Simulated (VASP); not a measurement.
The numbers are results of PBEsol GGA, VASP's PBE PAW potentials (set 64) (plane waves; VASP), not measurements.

The input files of a VASP run:

INCAR:
```
IBRION  =  2   ! conjugate gradients
ISIF  =  3
ALGO  =  Normal   ! blocked Davidson
ISMEAR  =  0   ! Gaussian
SIGMA  =  0.05   ! width (eV)
NSW  =  60   ! most ionic steps
EDIFFG  =  -0.01   ! ionic stop
LCHARG  =  .False.
ENCUT  =  400   ! plane-wave cut-off (eV)
NELM  =  100   ! most electronic steps
GGA  =  PS   ! PBEsol
LWAVE  =  .False.
EDIFF  =  1E-6   ! SCF stop (eV)
SYSTEM  =  EuS
PREC  =  Accurate
LREAL  =  .False.   ! projection in real space or not
LASPH  =  .True.   ! aspherical one-centre terms
LMAXMIX  =  6
```

### KPOINTS
```
kpoints
0
G
7 7 7
```

File POSCAR:
```
EuS
1.0
  0.0000000000   2.8885940518   2.8885940518
  2.8885940518   0.0000000000   2.8885940518
  2.8885940518   2.8885940518   0.0000000000
Eu S
1 1
Cart
  0.0000000000   0.0000000000   0.0000000000
  2.8885940518   2.8885940518   2.8885940518
```

POTCAR, in this order: Eu_2 S (PBE.64 set). Program: vasp_std.

What will the output report for the number of irreducible k-points (NKPTS), number of bands (NBANDS), largest plane-wave count, number of space-group operations, FFT grid (NGX, NGY, NGZ)?

- number of irreducible k-points (NKPTS) = 20
- number of bands (NBANDS) = 11
- largest plane-wave count = 893
- number of space-group operations = 48
- FFT grid (NGX, NGY, NGZ) = 28 × 28 × 28

The compound is EuS in the rock salt structure. It was relaxed first, which changed the volume by -9 %. The start is the result of an earlier pass. The 4f electrons are frozen in the core of the lanthanide potential, so 4f levels, which can set the real gap, and their magnetism are missing.
